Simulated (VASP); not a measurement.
# BeCo (a cell with a defect) in VASP: single point with r2SCAN

Aim: the single point of BeCo (a cell with a defect) with r2SCAN.

All numbers are computed with VASP 6.6.1; they aren't measurements. Logs are shortened: lines on timing, memory, paths and dates and some standing lists are left out, and cuts for length are marked.

### 1 The structure

The cell holds a defect, 8 atoms: a = 5.187 Å, b = 5.180 Å, c = 2.595 Å, α = 90.45°, β = 89.37°, γ = 89.57°.

The cell was built by a generator and needn't be a form met in nature.

### 2 Single point, r2SCAN

POSCAR

```
BeCo
1.0
    5.1865600000      0.0193830000      0.0286210000
    0.0193830000      5.1798860000     -0.0203380000
    0.0143110000     -0.0101690000      2.5949410000
Be Co
4 4
Direct
    0.9985760000      0.9886400000      0.0015350000
    0.5188380000      0.0641620000      0.9270340000
    0.5072870000      0.4563510000      0.0835620000
    0.3163040000      0.7635600000      0.3898230000
    0.9703260000      0.5557590000      0.0030870000
    0.2745400000      0.2272080000      0.4983070000
    0.7276310000      0.2920510000      0.5784360000
    0.7483180000      0.7821730000      0.5805280000
```

INCAR.step1

```
SYSTEM = BeCo
PREC = Accurate
ENCUT = 520
ISMEAR = -1
SIGMA = 0.1
LREAL = .FALSE.
LASPH = .TRUE.
NELM = 100
NBANDS = 32
GGA = PE
ALGO = Normal
EDIFF = 1E-4
LWAVE = .TRUE.
LCHARG = .FALSE.
```

INCAR.step2

```
SYSTEM = BeCo
PREC = Accurate
ENCUT = 520
EDIFF = 1E-7
ISMEAR = -1
SIGMA = 0.1
LREAL = .FALSE.
LASPH = .TRUE.
NELM = 100
ALGO = Normal
ISIF = 2
LWAVE = .FALSE.
LCHARG = .FALSE.
METAGGA = R2SCAN
LMIXTAU = .TRUE.
NBANDS = 32
ISTART = 1
```

KPOINTS

```
Automatic mesh
0
Gamma
  4 4 7
  0 0.5 0
```

Potentials or basis: VASP PAW PBE potentials, release 64 (Be, Co).

Command:

```
> cat potpaw_PBE.64/Be/POTCAR potpaw_PBE.64/Co/POTCAR > POTCAR
> cp INCAR.step1 INCAR
> mpirun -np 1 vasp_std > vasp.out
> cp INCAR.step2 INCAR
> mpirun -np 1 vasp_std > vasp.out
```

OUTCAR:

```text
SYSTEM = BeCo
   PREC = Accurate
   ENCUT = 520
   EDIFF = 1E-7
   ISMEAR = -1
   LREAL = .FALSE.
   LASPH = .TRUE.
   NELM = 100
   ISIF = 2
   METAGGA = R2SCAN
   ISTART = 1

 ion  position               nearest neighbor table
   1  0.999  0.989  0.002-   8 2.01   5 2.25   8 2.26   4 2.26   6 2.30   6 2.30   7 2.38   7 2.56

   2  0.519  0.064  0.927-   7 1.84   6 1.89   3 2.07   8 2.07   6 2.11   4 2.24   7 2.33   4 2.34
                             8 2.55
   3  0.507  0.456  0.084-   7 1.92   7 1.93   6 2.01   4 2.02   2 2.07   6 2.28   5 2.47   8 2.47
                             8 2.48
   4  0.316  0.764  0.390-   3 2.02   2 2.24   1 2.26   8 2.30   5 2.33   2 2.34   6 2.42   5 2.63

   5  0.970  0.556  0.003-   8 1.98   7 2.17   8 2.20   1 2.25   4 2.33   7 2.39   3 2.47   4 2.63
                             6 2.64   6 2.66
   6  0.275  0.227  0.498-   2 1.89   3 2.01   2 2.11   3 2.28   1 2.30   1 2.30   7 2.39   4 2.42
                             5 2.64   5 2.66   7 2.86
   7  0.728  0.292  0.578-   2 1.84   3 1.92   3 1.93   5 2.17   2 2.33   1 2.38   5 2.39   6 2.39
                             8 2.54   1 2.56   8 2.64   6 2.86
   8  0.748  0.782  0.581-   5 1.98   1 2.01   2 2.07   5 2.20   1 2.26   4 2.30   3 2.47   3 2.48
                             7 2.54   2 2.55   7 2.64

  LATTYP: Found a triclinic cell.
 ALAT       =     2.5950003867
 B/A-ratio  =     2.8430553960
 C/A-ratio  =     1.9961315684
 COS(alpha) =     0.0002615328
 COS(beta)  =     0.0078241891
 COS(gamma) =     0.7112144647

  Lattice vectors:

 A1 = (  -0.0143110000,   0.0101690000,  -2.5949410000)
 A2 = (  -5.2151820000,   0.0009550000,  -5.2185030000)
 A3 = (   0.0193830000,   5.1798860000,  -0.0203380000)

Analysis of symmetry for initial positions (statically):
=====================================================================
 Subroutine PRICEL returns:
 Original cell was already a primitive cell.

 Routine SETGRP: Setting up the symmetry group for a
 triclinic supercell.

 Subroutine GETGRP returns: Found  1 space group operations
 (whereof  1 operations were pure point group operations)
 out of a pool of  2 trial point group operations.

The static configuration has the point symmetry C_1 .

Analysis of symmetry for dynamics (positions and initial velocities):
=====================================================================
 Subroutine PRICEL returns:
 Original cell was already a primitive cell.

 Routine SETGRP: Setting up the symmetry group for a
 triclinic supercell.

 Subroutine GETGRP returns: Found  1 space group operations
[... 116 lines left out ...]
   LREAL  =      F    real-space projection
   EDIFFG = 0.1E-05   stopping-criterion for IOM
   NSW    =      0    number of steps for IOM
   IBRION =     -1    ionic relax: 0-MD 1-quasi-New 2-CG
   NFREE  =      0    steps in history (QN), initial steepest desc. (CG)
   ISIF   =      2    stress and relaxation
   ISYM   =      2    0-nonsym 1-usesym 2-fastsym
   POTIM  = 0.5000    time-step for ionic-motion
   TEBEG  =    0.0;   TEEND  =   0.0 temperature during run
   PSTRESS=    0.0 pullay stress
   NELECT =      44.0000    total number of electrons
   NUPDOWN=      -1.0000    fix difference up-down
   EMIN   =  10.00;   EMAX   =-10.00  energy-range for DOS
   EFERMI =   0.00;   METHOD = LEGACY
   ISMEAR =    -1;   SIGMA  =   0.10  broadening in eV -4-tet -1-fermi 0-gaus
   EFERMI_NEDOS =   21; number of points for ismear=-14 and -15
   IALGO  =     38    algorithm
   IMIX   =      4    mixing-type and parameters
     AMIX     =   0.40;   BMIX     =  1.00
     AMIX_MAG =   1.60;   BMIX_MAG =  1.00
  volume/ion in A,a.u.               =       8.71        58.80
  Fermi-wavevector in a.u.,A,eV,Ry     =   1.404296  2.653735 26.831338  1.972048
  Thomas-Fermi vector in A             =   2.526872
   LORBIT       =      0    0 simple, 1 ext, 2 COOP (PROOUT), +10 PAW based schemes
   METAGGA = R2SCAN    functional components
   LHFCALC =     F    Hartree Fock is set to
   AEXX    =    0.0000 exact exchange contribution
   IVDW    =     0    specifies the selected vdW correction
   LEPSILON=     F    determine dielectric tensor
   LRPA    =     F    only Hartree local field effects (RPA)
 non-spin polarized calculation
  energy-cutoff  :      520.00
  volume of cell :       69.71
 maximum number of plane-waves:      1899
 NGX is ok and might be reduce to    40
   NGX = 19   NGY = 19   NGZ =  9

 number of electron      44.0000003 magnetization

 Free energy of the ion-electron system (eV)
  ---------------------------------------------------
  ext. energy  EPLUGINS =         0.00000000
  ---------------------------------------------------
  free energy    TOTEN  =       -67.19825759 eV

  energy without entropy =      -66.96439210  energy(sigma->0) =      -67.08132485

 E-fermi :   9.2395     XC(G=0): -13.5471

 val. band max:        9.2378890814   @ k =   0.0000   0.3750   0.2857
 cond. band min:       9.2476631404   @ k =   0.2500   0.3750   0.1429
 fundamental gap:      0.0097740590
 Fermi energy:         9.2394819605

 k-point     1 :       0.0000    0.1250   -0.0000
  band No.  band energies     occupation
      1      -1.2724      2.00000
      2       2.0528      2.00000
      3       2.8436      2.00000
      4       3.5914      2.00000
      5       4.0823      2.00000
      6       4.3520      2.00000
[... 829 lines left out ...]
     31      17.3449      0.00000
     32      18.6599      0.00000

 [... further k-points ...]
[... 5 lines left out ...]
  --------------------------------------------------------------------------------------
  -------------------------------------------------------------------------------------
  Total       11.0957003      9.0582338      7.3897883     -3.3349525     -1.4125643      1.0741477
  in kB      255.0141320    208.1867361    169.8406042    -76.6477106    -32.4651747     24.6872963
  external PRESSURE =     211.0138241 kB  Pullay stress =       0.0000000 kB

 VOLUME and BASIS-vectors are now :
 -----------------------------------------------------------------------------
  energy-cutoff  :      520.00
  volume of cell :       69.71
      direct lattice vectors                 reciprocal lattice vectors
     5.186560000  0.019383000  0.028621000     0.192814617 -0.000725694 -0.001066209
     0.019383000  5.179886000 -0.020338000    -0.000725693  0.193060143  0.000760562
     0.014311000 -0.010169000  2.594941000    -0.002132344  0.001521124  0.385382937

 POSITION                                       TOTAL-FORCE (eV/Angst)
 -----------------------------------------------------------------------------------
      5.19836      5.14038      0.01246         0.699142      1.435583      0.744454
      2.70549      0.33298      2.41914        -0.395312     -3.012256      3.151104
      2.64112      2.37283      0.22208        -1.236705      2.363004     -1.267414
      1.66091      3.95732      1.00509        -1.050677      0.700763      1.220689
      5.04347      2.89754      0.02448         5.344670     -2.341828      1.843533
      1.43545      1.17717      1.29631        -4.073519      1.079814     -0.193983
      3.78784      1.52101      1.51589         4.737448     -1.618611     -2.766286
      3.90467      4.06017      1.51195        -4.025047      1.393531     -2.732096
 -----------------------------------------------------------------------------------
    total drift:                               -0.000255      0.000290     -0.000601

  FREE ENERGIE OF THE ION-ELECTRON SYSTEM (eV)
  ---------------------------------------------------
  free  energy   TOTEN  =       -67.1982575950 eV

  energy  without entropy=      -66.9643920955  energy(sigma->0) =      -67.08132485
```

OUTCAR.step1:

```text
SYSTEM = BeCo
   PREC = Accurate
   ENCUT = 520
   ISMEAR = -1
   LREAL = .FALSE.
   LASPH = .TRUE.
   NELM = 100
[... 1097 lines left out ...]
      1.43545      1.17717      1.29631        -4.053502      0.958015     -0.230366
      3.78784      1.52101      1.51589         4.629577     -1.648028     -2.728263
      3.90467      4.06017      1.51195        -4.126884      1.571375     -2.733063
 -----------------------------------------------------------------------------------
    total drift:                                0.004717     -0.001928      0.000572

  FREE ENERGIE OF THE ION-ELECTRON SYSTEM (eV)
  ---------------------------------------------------
  free  energy   TOTEN  =       -41.1170886274 eV

  energy  without entropy=      -40.8661632455  energy(sigma->0) =      -40.99162594
```

It took 8.1 min on 1 thread of AMD EPYC 7R43 (Zen 3), shared host; peak memory 0.21 GiB.

What came out:

| Quantity | Value |
| --- | --- |
| Free energy | -67.1983 eV |
| Pressure | 21.1 GPa |
| Largest force | 6.119 eV/Å |
| Band gap on the k mesh | none (metal or under the smearing width) |

Forces in eV/Å, atoms in the order of the input:
```
Be   0.699  1.436  0.744
Be  -0.395 -3.012  3.151
Be  -1.237  2.363 -1.267
Be  -1.051  0.701  1.221
Co   5.345 -2.342  1.844
Co  -4.074  1.080 -0.194
Co   4.737 -1.619 -2.766
Co  -4.025  1.394 -2.732
```

Caveat: so large a pressure means that the cell lies far from this level's equilibrium, or that cutoff or potentials fall short; the potentials were made for another functional, which shifts forces and pressure. Spin polarisation is off, so any magnetic state and its effect on volume and gap are missing.
